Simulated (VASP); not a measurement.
Computed with PBE GGA with D4 dispersion, VASP's PBE PAW potentials (set 64) (plane waves; VASP).

VASP input:

**KPOINTS**
```
k-points along high-symmetry lines
15
Line-mode
Reciprocal
  0.000000   0.000000   0.000000 ! GAMMA
  0.500000   0.000000   0.500000 ! X

  0.500000   0.000000   0.500000 ! X
  0.625000   0.250000   0.625000 ! U

  0.375000   0.375000   0.750000 ! K
  0.000000   0.000000   0.000000 ! GAMMA

  0.000000   0.000000   0.000000 ! GAMMA
  0.500000   0.500000   0.500000 ! L

  0.500000   0.500000   0.500000 ! L
  0.500000   0.250000   0.750000 ! W

  0.500000   0.250000   0.750000 ! W
  0.500000   0.000000   0.500000 ! X
```

**POSCAR**
```
Li2Se
4.1975460
  0.0000000000   0.7071067442   0.7071067442
  0.7071067442   0.0000000000   0.7071067442
  0.7071067442   0.7071067442   0.0000000000
Li Se
2 1
direct
  0.2500000000   0.2500000000   0.2500000000
  0.7500000000   0.7500000000   0.7500000000
  0.0000000000   0.0000000000   0.0000000000
```

INCAR:
```
ALGO = Normal
EDIFF = 1E-7
ENCUT = 520
GGA = PE
ICHARG = 11
ISMEAR = 0
IVDW = 13
LASPH = .TRUE.
LCHARG = .FALSE.
LMAXMIX = 4
LORBIT = 11
LREAL = .FALSE.
LWAVE = .FALSE.
NELM = 100
PREC = Accurate
SIGMA = 0.05
SYSTEM = Li2Se
```

POTCAR, in this order: Li_sv Se (PBE.64 set). Program: vasp_std. Read from the step before: CHGCAR.

Output of the run:

File OSZICAR:
```
       N       E                     dE             d eps       ncg     rms          rms(c)
DAV:   1     0.381698961485E+02    0.38170E+02   -0.57450E+03  1800   0.117E+03
DAV:   2    -0.456845963015E+01   -0.42738E+02   -0.40664E+02  2248   0.189E+02
DAV:   3    -0.102285138692E+02   -0.56601E+01   -0.56426E+01  3276   0.537E+01
DAV:   4    -0.104670084351E+02   -0.23849E+00   -0.23835E+00  2422   0.118E+01
DAV:   5    -0.104733536163E+02   -0.63452E-02   -0.63447E-02  2744   0.165E+00
DAV:   6    -0.104735164356E+02   -0.16282E-03   -0.16282E-03  2510   0.197E-01
DAV:   7    -0.104735215406E+02   -0.51049E-05   -0.51050E-05  2870   0.234E-02
DAV:   8    -0.104735216157E+02   -0.75114E-07   -0.75093E-07  2520   0.291E-03
   1 F= -.10833103E+02 E0= -.10833103E+02  d E =-.642116E-12
```

**OUTCAR**
```
 val. band max:        1.1965427964   @ k =   0.0000   0.0000   0.0000

 cond. band min:       4.1409521843   @ k =   0.5000   0.0000   0.5000



 k-point     1 :       0.0000    0.0000    0.0000
  band No.  band energies     occupation
      1     -43.4690      2.00000
      2     -43.4412      2.00000
      3     -10.2841      2.00000
      4       1.1965      2.00000
      5       1.1965      2.00000
      6       1.1965      2.00000
      7       4.7335      0.00000
      8       6.8317      0.00000
      9       6.8317      0.00000
     10       6.8317      0.00000

 k-point     2 :       0.0357    0.0000    0.0357
  band No.  band energies     occupation
      1     -43.4689      2.00000
      2     -43.4414      2.00000
      3     -10.2783      2.00000
      4       1.1381      2.00000
      5       1.1693      2.00000
      6       1.1693      2.00000
      7       4.8047      0.00000
      8       6.8394      0.00000
      9       6.8786      0.00000
     10       6.8786      0.00000

 k-point     3 :       0.0714    0.0000    0.0714
  band No.  band energies     occupation
      1     -43.4685      2.00000
      2     -43.4417      2.00000
      3     -10.2611      2.00000
      4       0.9784      2.00000
      5       1.0912      2.00000
      6       1.0912      2.00000
      7       4.9968      0.00000
      8       6.8622      0.00000
      9       7.0154      0.00000
     10       7.0154      0.00000

 k-point     4 :       0.1071    0.0000    0.1071
  band No.  band energies     occupation
      1     -43.4679      2.00000
      2     -43.4422      2.00000
      3     -10.2331      2.00000
      4       0.7519      2.00000
      5       0.9716      2.00000
      6       0.9716      2.00000
      7       5.2551      0.00000
      8       6.8991      0.00000
      9       7.2324      0.00000
     10       7.2324      0.00000

 k-point     5 :       0.1429    0.0000    0.1429
  band No.  band energies     occupation
...
```

The density is held fixed in this step, so its total energy and stress have no physical meaning.

The compound is Li2Se in the antifluorite structure. It was relaxed first.
